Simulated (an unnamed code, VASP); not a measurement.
# Li2Gd2Al8ZnSi17O51 in two plane-wave programs, part 3 of 3

One calculation is typed for both programs; each brings its own data sets. How far apart do they land? Of the first pair: The structure shown is frame 23 of the unnamed code's trajectory.

VASP 6.6.1 and the unnamed code.

So far. Step 6 (VASP: single point, PBE, pair 2): The run ends at a pressure of -0.18 GPa, with forces up to 4.9 eV/Å.

**9. VASP: single point, PBE, pair 3**

Level of this step: PBE, spin-polarised from a ferromagnetic start; plane waves and PAW (Si, Al, Li_sv, Zn, Gd, O) (VASP).

The same cell, functional, mesh and smearing now go to VASP, with its own data sets.

INCAR reads:

```
SYSTEM = Li2Gd2Al8ZnSi17O51
PREC = Accurate
ENCUT = 650
EDIFF = 1E-06
NELM = 200
ISMEAR = -1
SIGMA = 0.05
LREAL = Auto
ALGO = Normal
GGA = PE
NBANDS = 288
ISPIN = 2
MAGMOM = 0 0 0 0 -0 0 -0 -0 -0 0 -0 0 0 -0 -0 0 0 0 -0 0 0 0 0 0 0 0 0 0 6.74 6.73 0 0 0 0 0 0 0 0 0 0 0 0 0 0 0 0 0 0 0.01 0 0 0 0 -0 -0 0 0 0 0 0 0 -0 0 0 -0 0 -0 0 0 0 -0 -0 0 -0 0 -0 0 -0 0 0 0
LASPH = .TRUE.
LMAXMIX = 6
AMIX = 0.2
BMIX = 1E-04
AMIX_MAG = 0.8
BMIX_MAG = 1E-04
LORBIT = 11
LWAVE = .FALSE.
LCHARG = .FALSE.
ISIF = 2
GGA_COMPAT = .FALSE.
NCORE = 2
```

POSCAR reads:

```
Li2Gd2Al8ZnSi17O51
1.0
   10.1375100000      0.0000000000      0.0000000000
    0.0000000000     10.1375100000      0.0000000000
    0.0000000000      0.0000000000     10.1375100000
Si Al Li Zn Gd O
17 8 2 1 2 51
Direct
    0.6396935737      0.9728128505      0.3064657889
    0.7720238994      0.9478264386      0.0268507750
    0.1456077479      0.2687050370      0.5397676550
    0.7576515338      0.1545053963      0.5301400443
    0.9941790440      0.6175974179      0.8734886575
    0.0229938121      0.2641772980      0.2564239147
    0.7703173659      0.7327045793      0.6890449430
    0.1933019055      0.2356890400      0.0094392015
    0.0819234704      0.7233926280      0.1656422534
    0.4151019333      0.4137899741      0.5021647328
    0.2206360339      0.7895528586      0.7563297102
    0.7011090495      0.1984708276      0.8409658782
    0.9553332130      0.6728279430      0.4421006736
    0.5287294415      0.4456912989      0.2239603216
    0.0149642269      0.0091136778      0.5883890620
    0.3303671217      0.9752986680      0.9431704630
    0.7989831823      0.4139182107      0.3626334277
    0.2767543509      0.9522358054      0.4966702869
    0.0389937963      0.0042998725      0.8842112116
    0.0826731614      0.9719546516      0.2898739434
    0.4600242071      0.3542980475      0.9643590980
    0.5425888606      0.9904305890      0.6984456735
    0.3389984326      0.9092666740      0.2248974354
    0.2412032146      0.6430375901      0.3881821078
    0.9789287507      0.3229589909      0.8003543276
    0.4829686974      0.1965078210      0.2569960474
    0.7590128148      0.7235701864      0.2111169311
    0.6193236801      0.4756592102      0.7401916250
    0.5140315521      0.6975677459      0.9832986601
    0.5234421470      0.7359302235      0.4968281166
    0.8417747553      0.6599549594      0.8048623380
    0.1112797916      0.6704802264      0.7854591512
    0.6430869119      0.8097057364      0.3407641521
    0.7457945787      0.0047832259      0.1879061032
    0.2569171325      0.0181800067      0.3357333310
    0.5565469233      0.2507716392      0.8644331794
    0.8973899902      0.1007841176      0.5433385516
    0.9349238620      0.9356735530      0.0025242885
    0.2967493990      0.3225742811      0.5634322432
    0.1867223805      0.9075995979      0.8793184914
    0.2117383855      0.8684085145      0.6242361290
    0.7946428660      0.3063276880      0.4830278836
    0.4207443445      0.0147570755      0.8168179366
    0.9859620360      0.9571186613      0.7244382496
    0.0615535768      0.3427271588      0.6585344922
    0.0984758585      0.2935533479      0.3996642173
    0.2769121806      0.0966608171      0.0416670366
    0.0037780481      0.4608232199      0.8875848211
    0.5361573010      0.4982189907      0.9095527403
    0.4937011160      0.0167299465      0.2544313150
    0.3466433079      0.7897896032      0.3767591845
    0.6869241066      0.8676193661      0.6987514686
    0.8151311318      0.3003498887      0.8305195260
    0.6602607544      0.1258395799      0.6648970013
    0.4671166786      0.9586081789      0.5491683855
    0.8683690571      0.7510621445      0.5537553107
    0.1508358561      0.8598955759      0.1879554250
    0.0386584082      0.9277524757      0.4514915398
    0.2942339884      0.3353880785      0.9432395135
    0.4481672521      0.3622684466      0.3504706777
    0.0994918871      0.6523889989      0.4887492096
    0.8823764416      0.3393732781      0.2535237943
    0.6692570464      0.6229932202      0.6426035585
    0.7365220848      0.0688827927      0.9197130262
    0.0723353171      0.1881823051      0.8882851903
    0.5478958837      0.4090945410      0.5869291374
    0.4812720283      0.5852719257      0.1730207911
    0.3831019649      0.8787759519      0.0584364405
    0.6873877313      0.0651836595      0.4262782478
    0.0058298340      0.6889660281      0.0210406698
    0.3634127118      0.5645666441      0.4827516816
    0.7034074442      0.8013506275      0.0306090943
    0.6705492769      0.4702634079      0.2897555711
    0.1322908683      0.3092574015      0.1342736037
    0.0142934508      0.1160245465      0.2146483703
    0.3595458845      0.7381595678      0.7803099578
    0.9644084198      0.7371731323      0.2900120444
    0.5025297139      0.3113486448      0.1305843348
    0.1586188324      0.1081429266      0.5798169373
    0.8676982809      0.5402312797      0.4241672758
    0.1807544456      0.6183372446      0.2222044664
```

KPOINTS reads:

```
Automatic mesh
0
Gamma
1 1 1
0 0 0
```

The projector-augmented-wave data sets are Si, Al, Li_sv, Zn, Gd and O (PBE family, release 64).

Started as:

```
> mpirun -np 8 vasp_gam
```

The log of the run:

```text
[... set-up lines as in an earlier step ...]
 entering main loop
       N       E                     dE             d eps       ncg     rms          rms(c)
DAV:   1     0.620198587470E+04    0.62020E+04   -0.26429E+05  2168   0.550E+03
DAV:   2     0.645396352940E+03   -0.55566E+04   -0.51565E+04  2256   0.104E+03
DAV:   3    -0.553877974102E+03   -0.11993E+04   -0.10915E+04  2120   0.340E+02
DAV:   4    -0.687962993908E+03   -0.13409E+03   -0.13192E+03  1856   0.864E+01
[...]
DAV:  22    -0.617018797156E+03    0.99976E-05   -0.40938E-05  2176   0.304E-02    0.107E-01
DAV:  23    -0.617018791770E+03    0.53853E-05   -0.11677E-05  1608   0.126E-02    0.560E-02
DAV:  24    -0.617018790967E+03    0.80329E-06   -0.30791E-06  1032   0.905E-03
   1 F= -.61701879E+03 E0= -.61701879E+03  d E =-.246095E-09  mag=    14.0000
```

Parts of OUTCAR (step 9):

```text
  Total       25.5616762     36.9058923      8.4005113     -5.9146833      2.5187198      8.1138085
  in kB       39.3102698     56.7560818     12.9188072     -9.0959526      3.8734375     12.4778986
  external PRESSURE =      36.3283863 kB  Pullay stress =       0.0000000 kB

 POSITION                                       TOTAL-FORCE (eV/Angst)
 -----------------------------------------------------------------------------------
      6.48490      9.86190      3.10680        -0.387463     -1.406216     -1.154209
      7.82640      9.60860      0.27220         1.735831      0.722785      2.049400
      1.47610      2.72400      5.47190         1.738984      0.626942      5.879500
      7.68070      1.56630      5.37430        -2.439128      2.093562      0.412251
     10.07850      6.26090      8.85500        -1.788241     -0.308075      0.839173
      0.23310      2.67810      2.59950         2.341813      0.999237     -0.991057
      7.80910      7.42780      6.98520         1.161520      1.291784     -3.282399
      1.95960      2.38930      0.09569        -0.523361      0.380728     -1.357916
      0.83050      7.33340      1.67920        -3.873899     -3.338616     -1.004243
      4.20810      4.19480      5.09070         0.451205     -1.444426      0.829261
[...]
7.13080      8.12370      0.31030        -0.454452      0.504689     -0.380806
      6.79770      4.76730      2.93740         0.512929      0.247100     -0.222334
      1.34110      3.13510      1.36120        -1.422853      0.444801      1.698545
[...]
-----------------------------------------------------------------------------------
    total drift:                               -0.007305      0.038860      0.005510

  FREE ENERGIE OF THE ION-ELECTRON SYSTEM (eV)
  ---------------------------------------------------
  free  energy   TOTEN  =      -617.0187909671 eV

  energy  without entropy=     -617.0187909668  energy(sigma->0) =     -617.01879097

 magnetization (x)
# of ion       s       p       d       f       tot
--------------------------------------------------
    1        0.000   0.000   0.000   0.000   0.000
    2        0.000  -0.000   0.000   0.000  -0.000
    3       -0.000   0.000   0.000   0.000  -0.000
    4        0.000   0.000   0.000   0.000   0.000
    5       -0.000  -0.000   0.000   0.000  -0.000
    6        0.000  -0.000   0.000   0.000  -0.000
    7        0.000  -0.000   0.000   0.000  -0.000
    8       -0.000   0.000   0.000   0.000  -0.000
    9       -0.000  -0.000   0.000   0.000  -0.000
   10        0.000   0.000   0.000   0.000   0.000
   11       -0.000  -0.000   0.000   0.000  -0.000
   12        0.000   0.000   0.000   0.000   0.000
   13       -0.000   0.000   0.000   0.000   0.000
[...]
--------------------------------------------------
tot         -0.017  -0.160   0.078  13.660  13.562

[... 2 parts as in an earlier step ...]

[... 1 further part left out ...]
[key lines of the parts left out:]
E-fermi :   3.2136
```

The run ends at a pressure of 3.63 GPa, with forces up to 6.2 eV/Å.

**10. Side by side**

Forces on 8 of the 81 atoms, those with the largest forces and the largest differences (eV/Å; atoms numbered as in POSCAR):

| atom | unnamed code x, y, z | VASP x, y, z |
| --- | --- | --- |
| Si3 | 1.716, 0.604, 5.879 | 1.739, 0.627, 5.880 |
| Si9 | -3.795, -3.350, -0.928 | -3.874, -3.339, -1.004 |
| Si11 | -2.564, -1.287, 0.491 | -2.655, -1.305, 0.496 |
| Si15 | 2.718, 0.556, -4.431 | 2.717, 0.558, -4.449 |
| O31 | 3.272, -0.770, 3.186 | 3.329, -0.781, 3.221 |
| O44 | -0.743, -0.873, 4.548 | -0.732, -0.873, 4.609 |
| O46 | -1.878, 0.591, -4.596 | -1.905, 0.572, -4.626 |
| O76 | 4.156, -1.127, 1.849 | 4.258, -1.153, 1.880 |

The forces differ by 29 meV/Å r.m.s., which is 2.0 % of the r.m.s. force of 1.411 eV/Å (both taken over all components). VASP's last cycles still show a density residual of 6e-03, so its state may not be settled. At the cell compared the moments add up to 1.21 μB in the unnamed code and 13.58 μB in VASP, so unlike magnetic states are compared.

**11. Summary of results**

```yaml
r_m_s_force_difference_single_point_pbe_pair_1: 2.0 % of the r.m.s. force
r_m_s_force_difference_single_point_pbe_pair_2: 2.1 % of the r.m.s. force
r_m_s_force_difference_single_point_pbe_pair_3: 2.0 % of the r.m.s. force
```

In words: The r.m.s. force difference is 2.1 % of the r.m.s. force (single point, PBE, pair 2), within the 3 % picked in this series as the mark of a large difference. The single point, PBE, pair 1 pair compares unlike magnetic states, so its differences don't measure the programs. The single point, PBE, pair 2 pair compares unlike magnetic states, so its differences don't measure the programs. The single point, PBE, pair 3 pair compares unlike magnetic states, so its differences don't measure the programs. Such differences can come from data sets, numerical settings and the points named under the comparisons, not from the functional's error against experiment.

[Lines on the potential files, build, host, timing and source positions are cut from VASP's logs without a mark.]

[Logs are printed without paths, hosts, clocks, repeated set-up lines and the standing remarks that a program may print on its own settings, such as how far it seeks lower states.]

[Hosts, paths, dates, database ids (printed as entryN), source tags and the programs' standing remarks are cut or masked in the printed files.]

[VASP runs that did not converge can be left out without a line of their own.]
